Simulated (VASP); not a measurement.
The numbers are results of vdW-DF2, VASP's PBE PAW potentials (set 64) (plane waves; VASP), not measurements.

Input for VASP

**KPOINTS**
```
Regular mesh
0
G
  10 10 5
0 0 0
```

INCAR:
```
! general
SYSTEM    =  TiSe2
PREC      =  Accurate
ENCUT     =  520
LREAL     =  .FALSE.
LASPH     =  .TRUE.

! electronic loop
EDIFF     =  1E-7
NELM      =  100
ALGO      =  Normal
LMAXMIX   =  4

! smearing
ISMEAR    =  1
SIGMA     =  0.1

! functional
GGA       =  ML
LUSE_VDW  =  .TRUE.
AGGAC     =  0.0
ZAB_VDW   =  -1.8867

! ions
IBRION    =  2
NSW       =  30
ISIF      =  4
EDIFFG    =  -0.01

! output
LWAVE     =  .FALSE.
LCHARG    =  .FALSE.
```

POSCAR:
```
TiSe2
1
    1.8543840945    -3.2118875473     0.0000000000
    1.8543840945     3.2118875473     0.0000000000
    0.0000000000     0.0000000000     6.4450380305
Ti Se
1 2
Direct
  0.0000000000   0.0000000000   0.0000000000
  0.3333330000   0.6666670000   0.2429123929
  0.6666670000   0.3333330000   0.7570876071
```

POTCAR, in this order: Ti_sv Se (PBE.64 set). Program: vasp_std.

Output

OSZICAR:
```
       N       E                     dE             d eps       ncg     rms          rms(c)
DAV:   1     0.203585913027E+03    0.20359E+03   -0.11461E+04  1856   0.142E+03
DAV:   2     0.718707554644E+01   -0.19640E+03   -0.19467E+03  2056   0.352E+02
DAV:   3    -0.140583581350E+02   -0.21245E+02   -0.20683E+02  2928   0.104E+02
DAV:   4    -0.147228437719E+02   -0.66449E+00   -0.66426E+00  2400   0.188E+01
DAV:   5    -0.147510627240E+02   -0.28219E-01   -0.28216E-01  2904   0.325E+00    0.117E+01
DAV:   6    -0.144758046517E+02    0.27526E+00   -0.78189E+01  2752   0.500E+01    0.205E+01
DAV:   7    -0.117372925906E+02    0.27385E+01   -0.84243E+01  2632   0.502E+01    0.622E+00
DAV:   8    -0.110112205147E+02    0.72607E+00   -0.32912E+00  2296   0.125E+01    0.231E+00
DAV:   9    -0.110335390527E+02   -0.22319E-01   -0.19049E+00  2760   0.772E+00    0.244E+00
DAV:  10    -0.109913222667E+02    0.42217E-01   -0.12483E+00  2624   0.667E+00    0.106E+00
DAV:  11    -0.109812723457E+02    0.10050E-01   -0.37503E-01  2608   0.365E+00    0.708E-01
DAV:  12    -0.109735686485E+02    0.77037E-02   -0.52540E-02  2440   0.146E+00    0.815E-02
DAV:  13    -0.109736617421E+02   -0.93094E-04   -0.53787E-04  1872   0.216E-01    0.636E-02
DAV:  14    -0.109735930511E+02    0.68691E-04   -0.51426E-04  2816   0.129E-01    0.921E-03
DAV:  15    -0.109735946621E+02   -0.16110E-05   -0.10345E-05  1904   0.325E-02    0.480E-03
DAV:  16    -0.109735948067E+02   -0.14463E-06   -0.57906E-06  2936   0.152E-02    0.433E-03
DAV:  17    -0.109735952084E+02   -0.40163E-06   -0.72969E-07  2128   0.676E-03    0.161E-03
DAV:  18    -0.109735952388E+02   -0.30400E-07   -0.85094E-08  1120   0.206E-03
   1 F= -.10973595E+02 E0= -.10973579E+02  d E =-.109736E+02
       N       E                     dE             d eps       ncg     rms          rms(c)
DAV:   1    -0.109774011031E+02   -0.38059E-02   -0.28285E-01  1856   0.289E+00    0.185E-01
DAV:   2    -0.109785449298E+02   -0.11438E-02   -0.12768E-02  1920   0.601E-01    0.845E-02
DAV:   3    -0.109785267951E+02    0.18135E-04   -0.33122E-04  2672   0.121E-01    0.666E-02
DAV:   4    -0.109785237608E+02    0.30343E-05   -0.23370E-04  2776   0.976E-02    0.497E-02
DAV:   5    -0.109785049874E+02    0.18773E-04   -0.11959E-04  2304   0.664E-02    0.750E-03
DAV:   6    -0.109785059014E+02   -0.91408E-06   -0.11328E-05  2000   0.228E-02    0.495E-03
DAV:   7    -0.109785060254E+02   -0.12399E-06   -0.41807E-07  2536   0.462E-03    0.344E-03
DAV:   8    -0.109785059664E+02    0.59001E-07   -0.35918E-07  1840   0.397E-03
   2 F= -.10978506E+02 E0= -.10978479E+02  d E =-.491073E-02
       N       E                     dE             d eps       ncg     rms          rms(c)
DAV:   1    -0.109790159143E+02   -0.50989E-03   -0.33923E-01  1856   0.316E+00    0.202E-01
DAV:   2    -0.109803931296E+02   -0.13772E-02   -0.15333E-02  1920   0.658E-01    0.936E-02
DAV:   3    -0.109803718794E+02    0.21250E-04   -0.44952E-04  2656   0.142E-01    0.752E-02
DAV:   4    -0.109803650980E+02    0.67815E-05   -0.28428E-04  2792   0.108E-01    0.558E-02
DAV:   5    -0.109803434824E+02    0.21616E-04   -0.13368E-04  2256   0.712E-02    0.860E-03
DAV:   6    -0.109803445241E+02   -0.10416E-05   -0.14543E-05  1992   0.255E-02    0.537E-03
DAV:   7    -0.109803446769E+02   -0.15283E-06   -0.56739E-07  2608   0.543E-03    0.377E-03
DAV:   8    -0.109803446047E+02    0.72218E-07   -0.46698E-07  1912   0.447E-03
   3 F= -.10980345E+02 E0= -.10980307E+02  d E =-.674937E-02
       N       E                     dE             d eps       ncg     rms          rms(c)
DAV:   1    -0.109848569649E+02   -0.45123E-02   -0.20733E-01  1856   0.492E+00    0.404E-01
DAV:   2    -0.109850456954E+02   -0.18873E-03   -0.53550E-02  2448   0.152E+00    0.465E-01
DAV:   3    -0.109822350338E+02    0.28107E-02   -0.28784E-02  2672   0.108E+00    0.166E-01
DAV:   4    -0.109816119676E+02    0.62307E-03   -0.31605E-03  2296   0.333E-01    0.405E-02
DAV:   5    -0.109815989636E+02    0.13004E-04   -0.13190E-04  2032   0.923E-02    0.125E-02
DAV:   6    -0.109815973274E+02    0.16362E-05   -0.12078E-05  2680   0.268E-02    0.485E-03
DAV:   7    -0.109815972588E+02    0.68588E-07   -0.13024E-06  2176   0.905E-03    0.170E-03
DAV:   8    -0.109815973341E+02   -0.75325E-07   -0.21380E-07  1672   0.417E-03
   4 F= -.10981597E+02 E0= -.10981550E+02  d E =-.125273E-02
       N       E                     dE             d eps       ncg     rms          rms(c)
DAV:   1    -0.109953035286E+02   -0.13706E-01   -0.81689E-01  1856   0.974E+00    0.802E-01
DAV:   2    -0.109946702244E+02    0.63330E-03   -0.19882E-01  2376   0.297E+00    0.866E-01
DAV:   3    -0.109849641674E+02    0.97061E-02   -0.10351E-01  2664   0.207E+00    0.328E-01
DAV:   4    -0.109825051759E+02    0.24590E-02   -0.12470E-02  2280   0.661E-01    0.793E-02
DAV:   5    -0.109824531455E+02    0.52030E-04   -0.50180E-04  2056   0.180E-01    0.240E-02
DAV:   6    -0.109824463086E+02    0.68370E-05   -0.45424E-05  2736   0.501E-02    0.984E-03
DAV:   7    -0.109824457949E+02    0.51367E-06   -0.50656E-06  2152   0.179E-02    0.345E-03
DAV:   8    -0.109824460313E+02   -0.23639E-06   -0.85997E-07  2360   0.827E-03    0.138E-03
DAV:   9    -0.109824460412E+02   -0.99499E-08   -0.47879E-08  1112   0.199E-03
   5 F= -.10982446E+02 E0= -.10982409E+02  d E =-.210144E-02
```

### OUTCAR
```
------------------------ aborting loop because EDIFF is reached ----------------------------------------
  FORCE on cell =-STRESS in cart. coord.  units (eV):
  Direction    XX          YY          ZZ          XY          YZ          ZX
  --------------------------------------------------------------------------------------
  Total       -0.2566848     -0.2566848     -0.2774405     -0.0000000      0.0000000      0.0000000
  in kB       -5.3566734     -5.3566736     -5.7898181     -0.0000000      0.0000000      0.0000000
  external PRESSURE =      -5.5010550 kB  Pullay stress =       0.0000000 kB
  volume of cell :       76.77
      direct lattice vectors                 reciprocal lattice vectors
     1.843718341 -3.193413908  0.000000000     0.271191097 -0.156572250  0.000000000
     1.843718341  3.193413908 -0.000000000     0.271191097  0.156572250 -0.000000000
     0.000000000  0.000000000  6.519821733    -0.000000000  0.000000000  0.153378427
  FREE ENERGIE OF THE ION-ELECTRON SYSTEM (eV)
  ---------------------------------------------------
  free  energy   TOTEN  =       -10.9824460412 eV

  energy  without entropy=      -10.9823346485  energy(sigma->0) =      -10.98240891

 reached required accuracy - stopping structural energy minimisation
```
(Selected blocks of OUTCAR.)

File CONTCAR:
```
TiSe2
   1.00000000000000
     1.8437183405244888   -3.1934139080556783    0.0000000000000000
     1.8437183405244888    3.1934139080556783   -0.0000000000000000
     0.0000000000000000    0.0000000000000000    6.5198217327216561
  Ti              Se
     1     2
Direct
     1.0000000000000000    0.0000000000000000    0.0000000000000000
     0.3333330000000032    0.6666669999999968    0.2372624987010988
     0.6666669999999968    0.3333330000000032    0.7627375012989012
```

### OUTCAR
```
 val. band max:        3.2621199520   @ k =   0.0000   0.4000   0.4000

 cond. band min:       3.3066842807   @ k =   0.5000   0.0000   0.2000


 Fermi energy:         3.2680152695

 k-point     1 :       0.0000    0.0000    0.0000
  band No.  band energies     occupation
      1     -54.8073      2.00000
      2     -31.0001      2.00000
      3     -31.0001      2.00000
      4     -30.9898      2.00000
      5     -10.1269      2.00000
      6      -9.1603      2.00000
      7      -1.2046      2.00000
      8       0.9703      2.00000
      9       0.9703      2.00000
     10       2.9891      2.00058
     11       3.4172     -0.05600
     12       3.4172     -0.05599
     13       3.5212     -0.00200
     14       3.5212     -0.00200
     15       3.8581     -0.00000
     16       6.1136      0.00000

 k-point     2 :       0.1000    0.0000    0.0000
  band No.  band energies     occupation
      1     -54.8070      2.00000
      2     -31.0049      2.00000
      3     -31.0012      2.00000
      4     -30.9888      2.00000
      5     -10.0441      2.00000
      6      -9.1318      2.00000
      7      -1.0835      2.00000
      8       0.7674      2.00000
      9       0.9954      2.00000
     10       2.5228      2.00000
     11       2.9159      2.00001
     12       3.0390      2.00561
     13       3.6508     -0.00000
     14       3.9620     -0.00000
     15       4.0592     -0.00000
     16       5.8065      0.00000

 k-point     3 :       0.2000    0.0000    0.0000
  band No.  band energies     occupation
      1     -54.8060      2.00000
      2     -31.0174      2.00000
      3     -31.0041      2.00000
      4     -30.9863      2.00000
      5      -9.8135      2.00000
      6      -9.0573      2.00000
      7      -0.7406      2.00000
      8       0.3584      2.00000
      9       1.0473      2.00000
     10       1.2558      2.00000
     11       2.4359      2.00000
     12       2.8239      2.00000
     13       3.5639     -0.00023
...
```

The compound is TiSe2 in the 1T layered structure. This cell is one point of a volume scan, at 1.03 of the reference volume. Symmetry was kept, so distortions that lower it aren't found.
